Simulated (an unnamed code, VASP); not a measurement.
# TcSe2, level by level in two programs

```
Tc Se
1.0
     0.00000    3.14575    3.14575
     3.14575    0.00000    3.14575
     3.14575    3.14575    0.00000
Tc Se
1 2
Cartesian
  0.0000 0.0000 0.0000
  1.5729 1.5729 1.5729
  4.7186 4.7186 4.7186
```

The cell comes from a database or a generator and needn't be the stable form of this composition.

Single points on this cell with VASP 6.6.1 and the unnamed code. Each row is one pair of runs. Alike in all rows: k mesh: 5 × 5 × 5; smearing: gaussian, width 0.05 eV; VASP's potentials, cutoff: VASP PAW PBE potentials, release 64 (Tc_pv, Se), 520 eV; the unnamed code's potentials, cutoff: unnamed-code PAW earlier set, 500 eV.

| level | spin | gap on the k mesh at the Fermi level (eV), VASP | gap on the k mesh at the Fermi level (eV), the unnamed code | pressure (GPa), VASP | pressure (GPa), the unnamed code | net moment per atom (μB), VASP | net moment per atom (μB), the unnamed code |
| --- | --- | --- | --- | --- | --- | --- | --- |
| PBE+U (Tc d U = 8 eV) | collinear, ferromagnetic start | none | none | 16.5 | 17.7 | 1.06 | 1.06 |
| PBE+U (Tc d U = 8 eV) | collinear, zero start | none | none | 0.0 | 17.7 | 0.00 | 1.06 |
| PBE+U (Tc d U = 4 eV) | collinear, ferromagnetic start | none | none | 12.1 | 12.7 | 1.33 | 1.33 |
| PBE+U (Tc d U = 4 eV) | off | none | none | -7.1 | -8.1 | - | - |
| PBEsol+U (Tc d U = 3 eV) | collinear, ferromagnetic start | none | none | -12.1 | -14.0 | 0.27 | 0.02 |

Pressure (GPa): the two programs differ by at most 17.67; net moment per atom (μB): the two programs differ by at most 1.064.

A gap of «none» marks a metal or a gap that the smearing closes.

In some rows the two programs ended in different magnetic states.

Caveats: the total moment is fixed, so each spin has its own Fermi level (some rows); U without spin polarisation on a metal has little footing (some rows); the moment is held away from its start (VASP); the PAW data sets were made with another functional, which shifts forces and pressure a little (VASP); the magnetic or orbital state may not be the lowest (unnamed code); the thresholds are loose for stress (unnamed code); the PAW data sets come from PBE, with cores solved anew for the run's functional, which leaves a small shift of forces and pressure (unnamed code).

Wall times: PBEsol+U single point in the unnamed code, 8.5 s on 2 threads; PBE+U single point in the unnamed code (4 runs), 1.6 s to 1.7 min each on 2 threads. They ran on various AMD EPYC and Arm Neoverse processors. Each time covers all that its run computed. The hosts were shared, and the unnamed code was a development build.
